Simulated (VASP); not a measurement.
A cell of GaAs (zinc blende) near equilibrium:

```
GaAs
1.0
    0.00000     2.82849     2.82849
    2.82849     0.00000     2.82849
    2.82849     2.82849     0.00000
Ga As
1 1
Cartesian
  0.00000   0.00000   0.00000
  1.41424   1.41424   1.41424
```

Method: PBEsol GGA, VASP's PBE PAW potentials (set 64) (plane waves; VASP).

```tsv
run	ΔE (meV/atom)	σxx	σyy	σzz	largest shear component, with its sign (GPa)	gap (eV)
as it is	0.0	0.18	0.18	0.18	0.00	0.44
after one change	57.3	-6.04	-6.04	-6.04	0.00	0.00
```
Stress is in GPa, positive when the cell is compressed; gaps are those on the k-mesh, and 0.00 means metallic.

Problem. Name the change that produced these shifts.
A. shear strain γ_xz = +1.0 %
B. isotropic strain of +0.5 %
C. shear strain γ_yz = +3.0 % with the ions relaxed
D. isotropic strain of +4.0 %

Solution. D, isotropic strain of +4.0 %

The compound is GaAs in the zinc blende structure.
